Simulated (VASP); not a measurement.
**Ga2AsN (ordered alloy on zincblende lattice), PBEsol single-point calculation: the unnamed code's output and VASP's**

```
CELL_PARAMETERS angstrom
1.79643 1.03717 5.98328
-1.79643 1.03717 5.98328
0.00000 -2.07434 5.98328
ATOMIC_POSITIONS crystal
N 0.00086 0.00086 0.00086
As 0.50195 0.50195 0.50195
Ga 0.63783 0.63783 0.63783
Ga 0.10936 0.10936 0.10936
```

The unnamed code printed

```
SCF 1 converged in 7 iterations: F = -12678.260144 eV  dr2 = 1.49e-8
  greatest PAW one-centre occupation: 0.999 electrons in one spin orbital (limit 2), on the As atom at site 1 (counted from 0), in its partial waves of l = 2
NSCF: frozen V_eff on 10 k-points
SCF converged after 7 iterations
Free energy (F): -12678.260144 eV
Harris-Foulkes:  -12678.260144 eV  (|F-HF|=3.60e-10)
Internal energy: -12678.258493 eV  (E = F + TS)
E sigma→0 (E₀):  -12678.259318 eV
Entropy (-TS):   -0.001652 eV (-0.413 meV/atom)
Fermi energy:    9.675373 eV
--- Per-component energies (eV) ---
  E_band       = -317.926868
  E_kinetic    = 462.949001
  E_local      = -5852.802692  (includes V_loc(G=0)·N_el)
  E_nonlocal   = 232.258257
  E_hartree    = 2862.861964
  E_xc         = -274.591219
  E_vxc        = -270.752659  (∫ρ·V_xc dr)
  E_paw        = -5817.050828  (= ΣΔE_a)
  E_vpaw       = -615.305179  (= ΣTr[D̂ρ^β])
  E_aug_tail   = -0.000126  (compensation charges beyond the density's cutoff)
  E_ewald      = -4294.603333
  E_core_change = 2.720483  (= ΣΔE_core)
  E_smearing   = -0.001652  (= −TS)
  E_closure    = -0.000000  (closes the sum)
  Σ components = -12678.260144   (vs F -12678.260144, Δ=0.00e0)
--- Forces (eV/Å), atoms counted from 1 ---
  atom   1  N      0.00000000     0.00000000    -0.06641478
  atom   2  As     0.00000000    -0.00000000     0.14630642
  atom   3  Ga     0.00000000    -0.00000000     0.17704515
  atom   4  Ga     0.00000000     0.00000000    -0.25701065
  max |Σ_I F_I| component: 7.39e-5 eV/Å
--- Stress (GPa, compression-positive) ---
       -0.453867       0.000000       0.000000
        0.000000      -0.453867       0.000000
        0.000000       0.000000       0.467567
  P = ⅓ Tr σ = -0.1467 GPa (-1.467 kbar)
--- Band table (eV; the first three rows and the last of 65) ---
  k-point 0: bands = ["-25.6793", "-25.6730", "-25.6730", "-25.6478", "-25.6478", "-6.6447", "-5.8611", "-5.8611", "-5.8232", "-5.7906", "-5.7906", "-5.4038", "-5.4038", "-5.2703", "-5.2703", "-5.1320", "-2.9156", "1.8076", "6.7974", "6.7974", "7.8620", "8.2110", "10.0715", "10.0715", "13.0937", "14.7834", "14.7834", "14.7899"]
  k-point 1: bands = ["-25.6788", "-25.6733", "-25.6729", "-25.6478", "-25.6470", "-6.6246", "-5.9013", "-5.8533", "-5.7954", "-5.7872", "-5.7367", "-5.4358", "-5.3946", "-5.2821", "-5.2715", "-5.0168", "-2.7594", "1.9824", "5.6917", "6.6346", "7.8892", "8.2463", "9.3290", "9.6187", "13.6779", "14.3565", "14.6664", "15.2464"]
  k-point 2: bands = ["-25.6779", "-25.6738", "-25.6728", "-25.6478", "-25.6453", "-6.5930", "-5.9141", "-5.8398", "-5.8061", "-5.7736", "-5.6244", "-5.4913", "-5.3735", "-5.3018", "-5.2730", "-4.6984", "-2.3223", "2.3834", "4.4031", "6.0569", "6.2777", "7.3596", "8.8088", "10.4638", "12.9578", "13.4178", "14.8160", "15.8406"]
  k-point 64: bands = ["-25.6792", "-25.6730", "-25.6730", "-25.6478", "-25.6478", "-6.6269", "-5.8592", "-5.8592", "-5.7893", "-5.7893", "-5.7786", "-5.4065", "-5.4065", "-5.2713", "-5.2713", "-4.9283", "-3.5877", "4.0716", "4.5493", "6.8341", "6.8341", "9.7909", "9.8907", "9.8907", "13.1444", "13.3943", "15.0665", "15.0665"]
```

The two codes use different PAW datasets and cutoffs. VASP's cell holds 36 valence electrons and the unnamed code's 46. The unnamed code's stress includes a Pulay correction; VASP's doesn't.

**Question.** What does VASP give for the same cell and level of theory?

**Answer.** gap between bands v and c -0.54 eV (bands overlap: a metal); least direct gap 0.00 eV; pressure 0.1 GPa; largest force 0.29 eV/Å.

From OUTCAR

```
k-points           NKPTS =     65   k-points in BZ     NKDIM =     65   number of bands    NBANDS=     26

   NELECT =      36.0000    total number of electrons

   dimension x,y,z NGX =    48 NGY =   48 NGZ =   48
   dimension x,y,z NGXF=    96 NGYF=   96 NGZF=   96

  energy-cutoff  :      520.00
  volume of cell :       66.89
      direct lattice vectors                 reciprocal lattice vectors
     1.796427374  1.037167828  5.983281645     0.278330205  0.160694019  0.055710788
    -1.796427374  1.037167828  5.983281645    -0.278330205  0.160694019  0.055710788
     0.000000000 -2.074335656  5.983281645     0.000000000 -0.321388038  0.055710788

 k-points in reciprocal lattice and weights: KPOINTS created by Atomic Simulation Env
   0.00000000  0.00000000  0.00000000       0.002
   0.12500000  0.00000000  0.00000000       0.012
   0.25000000  0.00000000  0.00000000       0.012
   0.37500000  0.00000000  0.00000000       0.012
   0.50000000  0.00000000  0.00000000       0.006
   0.12500000  0.12500000  0.00000000       0.012
   0.25000000  0.12500000  0.00000000       0.023
   0.37500000  0.12500000  0.00000000       0.023
   ...

 E-fermi :   5.3174

 k-point     1 :       0.0000    0.0000    0.0000
  band No.  band energies     occupation
      1     -10.9919      2.00000
      2     -10.1739      2.00000
      3     -10.1739      2.00000
      4     -10.1460      2.00000
      5     -10.1028      2.00000
      6     -10.1028      2.00000
      7      -9.7439      2.00000
      8      -9.7439      2.00000
      9      -9.6053      2.00000
     10      -9.6053      2.00000
     11      -9.4764      2.00000
     12      -7.2660      2.00000
     13      -2.5582      2.00000
     14       2.4359      2.00000
     15       2.4359      2.00000
     16       3.5063      2.00000
     17       3.8513      2.00000
     18       5.7164      0.00000
     19       5.7164      0.00000
     20       8.7506      0.00000
     21      10.4133      0.00000
     22      10.4133      0.00000
     23      10.4206      0.00000
     24      11.1450      0.00000
     25      11.1450      0.00000
     26      12.5053      0.00000

 k-point     2 :       0.1250    0.0000    0.0000
  band No.  band energies     occupation
      1     -10.9695      2.00000
      2     -10.2168      2.00000
      3     -10.1662      2.00000
      4     -10.1077      2.00000
      5     -10.0992      2.00000
      6     -10.0579      2.00000
      7      -9.7755      2.00000
      8      -9.7346      2.00000
      9      -9.6173      2.00000
     10      -9.6065      2.00000
     11      -9.3616      2.00000
     12      -7.1096      2.00000
     13      -2.3834      2.00000
     14       1.3309      2.00000
     15       2.2731      2.00000
     16       3.5307      2.00000
     17       3.8913      2.00000
     18       4.9687      2.00000
     19       5.2614      1.88514
     20       9.3205      0.00000
     21       9.9938      0.00000
     22      10.3061      0.00000
     23      10.8792      0.00000
     24      11.2334      0.00000
     25      11.6872      0.00000
     26      12.9243      0.00000

 k-point     3 :       0.2500    0.0000    0.0000
  band No.  band energies     occupation
      1     -10.9328      2.00000
      2     -10.2295      2.00000
      3     -10.1528      2.00000
      4     -10.1185      2.00000
      5     -10.0851      2.00000
      6      -9.9487      2.00000
      7      -9.8301      2.00000
      8      -9.7130      2.00000
      9      -9.6374      2.00000
     10      -9.6081      2.00000
     11      -9.0437      2.00000
     12      -6.6717      2.00000
     13      -1.9827      2.00000
     14       0.0424      2.00000
     15       1.6960      2.00000
     16       1.9162      2.00000
     17       2.9994      2.00000
     18       4.4487      2.00000
     19       6.1047      0.00000
     20       8.5932      0.00000
     21       9.0560      0.00000
     22      10.4559      0.00000
     23      11.4751      0.00000
     24      12.5142      0.00000
     25      12.8862      0.00000
     26      13.1072      0.00000

 ...

  Total       -0.0955368     -0.0955368      0.2627373      0.0000000      0.0000000      0.0000000
  in kB       -2.2883997     -2.2883997      6.2933660      0.0000000      0.0000000      0.0000000
  external PRESSURE =       0.5721889 kB  Pullay stress =       0.0000000 kB

 POSITION                                       TOTAL-FORCE (eV/Angst)
 -----------------------------------------------------------------------------------
      0.00000      0.00000      0.01542         0.000000     -0.000000     -0.049267
      0.00000      0.00000      9.00995         0.000000     -0.000000      0.155432
      0.00000      0.00000     11.44899         0.000000      0.000000      0.182286
      0.00000      0.00000      1.96295         0.000000     -0.000000     -0.288450
 -----------------------------------------------------------------------------------
    total drift:                               -0.000000     -0.000000     -0.000499

  FREE ENERGIE OF THE ION-ELECTRON SYSTEM (eV)
  ---------------------------------------------------
  free  energy   TOTEN  =       -20.7703756691 eV

  energy  without entropy=      -20.7687362855  energy(sigma->0) =      -20.76955598
```

Time and hardware: the PBEsol single point behind this (4 atoms in its input) took 5.7 min of wall time on one MPI rank of Intel Xeon Platinum 8488C. Launch command: `mpirun -np 1 vasp_std`. The host was shared with other jobs.
